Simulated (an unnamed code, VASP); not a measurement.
# ZnP: VASP beside the unnamed code

The input INCAR:

```
SYSTEM = ZnP
ALGO = Normal
EDIFF = 1E-6
ENCUT = 520
GGA = RP
ISIF = 2
ISMEAR = -1
LASPH = .TRUE.
LCHARG = .FALSE.
LREAL = .FALSE.
LWAVE = .FALSE.
NBANDS = 16
NELM = 80
PREC = Accurate
SIGMA = 0.05
```

KPOINTS

```
k-points
0
G
  8 8 8
  0 0 0
```

POSCAR

```
ZnP
1.0
    3.4193851600      0.0000000000      0.0000000000
    0.0000000000      3.4193851600      0.0000000000
    0.0000000000      0.0000000000      3.4193851600
Zn P
1 1
Direct
    0.0000000000      0.0000000000      0.0000000000
    0.5000000000      0.5000000000      0.5000000000
```

KPOINTS_OPT

```
path GXMGRX,MR
15
line-mode
reciprocal
 0.0000000000  0.0000000000  0.0000000000  G
 0.0000000000  0.5000000000  0.0000000000  X

 0.0000000000  0.5000000000  0.0000000000  X
 0.5000000000  0.5000000000  0.0000000000  M

 0.5000000000  0.5000000000  0.0000000000  M
 0.0000000000  0.0000000000  0.0000000000  G

 0.0000000000  0.0000000000  0.0000000000  G
 0.5000000000  0.5000000000  0.5000000000  R

 0.5000000000  0.5000000000  0.5000000000  R
 0.0000000000  0.5000000000  0.0000000000  X

 0.5000000000  0.5000000000  0.0000000000  M
 0.5000000000  0.5000000000  0.5000000000  R
```

The input input.yaml:

```yaml
crystal:
  lattice:
    - [3.41938516, 0.0, 0.0]
    - [0.0, 3.41938516, 0.0]
    - [0.0, 0.0, 3.41938516]
  atoms:
    - { symbol: Zn, position: [0.0, 0.0, 0.0] }
    - { symbol: P, position: [0.5, 0.5, 0.5] }
hamiltonian:
  xc: rpbe
  pseudopotentials: { kind: paw }
kpoints:
  mp_grid: { grid: [8, 8, 8] }
  band_path:
    path:
      - [[0.0, 0.0, 0.0], [0.0, 0.5, 0.0], [0.5, 0.5, 0.0], [0.0, 0.0, 0.0], [0.5, 0.5, 0.5], [0.0, 0.5, 0.0]]
      - [[0.5, 0.5, 0.0], [0.5, 0.5, 0.5]]
    npoints: 14
scf:
  occupations: { method: fermi_dirac, width: 0.05 }
  n_extra_bands: 6
output:
  forces: true
  stress: true
  eigenvalues: true
  fatbands: false
```

The cell was built by a generator and needn't be a form met in nature.

Alike in both runs: task band structure; functional RPBE; k mesh 8 × 8 × 8; occupations fermi-dirac, width 0.05 eV; no spin polarisation.

```csv
,VASP,unnamed code
version,VASP 6.6.1,unnamed code
potentials or method,"VASP PAW PBE potentials, release 64 (Zn, P)",unnamed-code PAW
plane-wave cutoff (eV),520,420
valence electrons in the cell,17,17
```

|  | VASP | unnamed code | unnamed code less VASP |
| --- | --- | --- | --- |
| gap on the k mesh at the Fermi level (eV) | none | none | - |
| pressure (GPa) | -10.1 | -10.1 | 0.00 |

A gap of «none» marks a metal or a gap that the smearing closes. With one functional, cell and mesh, what is left measures potentials, basis and numerics.

Caveats: the PAW data sets were made with another functional, which shifts forces and pressure a little (VASP); the PAW data sets come from PBE, with cores solved anew for the run's functional, which leaves a small shift of forces and pressure (unnamed code).

How long it took:

- unnamed code: 1.4 s of wall time on 2 threads of an Arm Neoverse V2, started by `dft run input.yaml --threads 2 --pin off --max-ram 5632MiB --backend cpu --events-out ev --progress --plain --runs-dir out`.

Each time is that of a single run on a shared host, so it is rough. A time includes anything else that the run computed. The unnamed code was a development build. These times show the scale of the cost.
